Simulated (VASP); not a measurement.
Level of theory: LDA (Ceperley-Alder, Perdew-Zunger), VASP's LDA PAW potentials (set 64) (plane waves; VASP).

VASP input:

**KPOINTS**
```
Regular mesh
0
gamma
 8 8 4
0 0 0
```

### INCAR
```
PREC  =  Accurate
EDIFF  =  1E-6
NELM  =  100
ISIF  =  3
LMAXMIX  =  4   ! l cut-off of mixed one-centre charges
SIGMA  =  0.05
LREAL  =  .FALSE.
LASPH  =  .TRUE.
NSW  =  60   ! most ionic steps
ENCUT  =  520   ! plane-wave cut-off (eV)
EDIFFG  =  -0.01
ALGO  =  Normal   ! blocked Davidson
IBRION  =  2   ! conjugate gradients
LCHARG  =  .FALSE.
ISMEAR  =  0   ! Gaussian
SYSTEM  =  ZrS2
LWAVE  =  .FALSE.
```

POSCAR:
```
ZrS2
1
    1.7989621154    -3.1158938059    -0.0000000000
    1.7989621154     3.1158938059    -0.0000000000
   -0.0000000000     0.0000000000     5.6430715801
Zr S
1 2
Direct
  0.0000000000   0.0000000000   0.0000000000
  0.3333330000   0.6666670000   0.2571723450
  0.6666670000   0.3333330000   0.7428276550
```

POTCAR, in this order: Zr_sv S (LDA.64 set). Program: vasp_std.

Output of the run:

OSZICAR:
```
       N       E                     dE             d eps       ncg     rms          rms(c)
DAV:   1     0.169716912659E+03    0.16972E+03   -0.12251E+04  1120   0.139E+03
DAV:   2    -0.159861545887E+02   -0.18570E+03   -0.18314E+03  1512   0.319E+02
DAV:   3    -0.251767462856E+02   -0.91906E+01   -0.91768E+01  2008   0.658E+01
DAV:   4    -0.253332872452E+02   -0.15654E+00   -0.15651E+00  1544   0.804E+00
DAV:   5    -0.253375311035E+02   -0.42439E-02   -0.42438E-02  1808   0.103E+00    0.184E+01
DAV:   6    -0.234934960623E+02    0.18440E+01   -0.78958E+00  1320   0.158E+01    0.898E+00
DAV:   7    -0.234030790663E+02    0.90417E-01   -0.64737E-01  1728   0.482E+00    0.379E+00
DAV:   8    -0.233971807482E+02    0.58983E-02   -0.72517E-02  1584   0.177E+00    0.725E-01
DAV:   9    -0.233958867446E+02    0.12940E-02   -0.89217E-03  1464   0.706E-01    0.401E-01
DAV:  10    -0.233959416307E+02   -0.54886E-04   -0.17183E-03  1752   0.322E-01    0.218E-01
DAV:  11    -0.233958943964E+02    0.47234E-04   -0.14020E-04  1528   0.932E-02    0.529E-02
DAV:  12    -0.233958968955E+02   -0.24992E-05   -0.24186E-05  1464   0.323E-02    0.208E-02
DAV:  13    -0.233958959206E+02    0.97492E-06   -0.43624E-06  1248   0.114E-02
   1 F= -.23395896E+02 E0= -.23395896E+02  d E =-.233959E+02
```

### OUTCAR
```
------------------------ aborting loop because EDIFF is reached ----------------------------------------
  FORCE on cell =-STRESS in cart. coord.  units (eV):
  Direction    XX          YY          ZZ          XY          YZ          ZX
  --------------------------------------------------------------------------------------
  Total       -0.0237050     -0.0237050      0.0130593     -0.0000000     -0.0000000      0.0000000
  in kB       -0.6003441     -0.6003441      0.3307339     -0.0000000     -0.0000000      0.0000000
  external PRESSURE =      -0.2899848 kB  Pullay stress =       0.0000000 kB
  volume of cell :       63.26
      direct lattice vectors                 reciprocal lattice vectors
     1.798962115 -3.115893806  0.000000000     0.277938038 -0.160467600  0.000000000
     1.798962115  3.115893806  0.000000000     0.277938038  0.160467600  0.000000000
     0.000000000  0.000000000  5.643071580     0.000000000  0.000000000  0.177208456
 POSITION                                       TOTAL-FORCE (eV/Angst)
 -----------------------------------------------------------------------------------
      0.00000      0.00000      0.00000         0.000000     -0.000000      0.000000
      1.79896      1.03863      1.45124         0.000000     -0.000000      0.002296
      1.79896     -1.03863      4.19183        -0.000000      0.000000     -0.002296
 -----------------------------------------------------------------------------------
    total drift:                               -0.000000      0.000000      0.000000
  FREE ENERGIE OF THE ION-ELECTRON SYSTEM (eV)
  ---------------------------------------------------
  free  energy   TOTEN  =       -23.3958959206 eV

  energy  without entropy=      -23.3958959206  energy(sigma->0) =      -23.39589592

 reached required accuracy - stopping structural energy minimisation
```
(Selected blocks of OUTCAR.)

**OUTCAR**
```
 val. band max:        5.5397127714   @ k =   0.0000   0.0000   0.0000

 cond. band min:       5.9938324111   @ k =   0.5000   0.0000   0.5000


 Fermi energy:         5.7507828157

 k-point     1 :       0.0000    0.0000    0.0000
  band No.  band energies     occupation
      1     -43.2321      2.00000
      2     -21.4953      2.00000
      3     -21.3124      2.00000
      4     -21.3124      2.00000
      5      -7.6344      2.00000
      6      -5.8453      2.00000
      7       0.4360      2.00000
      8       2.4330      2.00000
      9       2.4330      2.00000
     10       5.2898      2.00000
     11       5.2898      2.00000
     12       5.5397      2.00000
     13       6.8203      0.00000
     14       6.8204      0.00000
     15       7.5116      0.00000
     16      10.1719      0.00000

 k-point     2 :       0.1250    0.0000    0.0000
  band No.  band energies     occupation
      1     -43.2283      2.00000
      2     -21.4843      2.00000
      3     -21.3629      2.00000
      4     -21.3232      2.00000
      5      -7.4561      2.00000
      6      -5.8989      2.00000
      7       0.6752      2.00000
      8       2.2902      2.00000
      9       2.5366      2.00000
     10       4.2456      2.00000
     11       4.8268      2.00000
     12       5.4430      2.00000
     13       6.8836      0.00000
     14       7.3322      0.00000
     15       7.7092      0.00000
     16       9.8945      0.00000

 k-point     3 :       0.2500    0.0000    0.0000
  band No.  band energies     occupation
      1     -43.2191      2.00000
      2     -21.4842      2.00000
      3     -21.4557      2.00000
      4     -21.3489      2.00000
      5      -7.0008      2.00000
      6      -6.0196      2.00000
      7       1.2868      2.00000
      8       2.1056      2.00000
      9       2.6824      2.00000
     10       2.7353      2.00000
     11       4.2501      2.00000
     12       4.7845      2.00000
     13       6.6038      0.00000
...
```

The compound is ZrS2 in the 1T layered structure. It was relaxed first, which changed the volume by -6 %. The start is the result of an earlier pass.
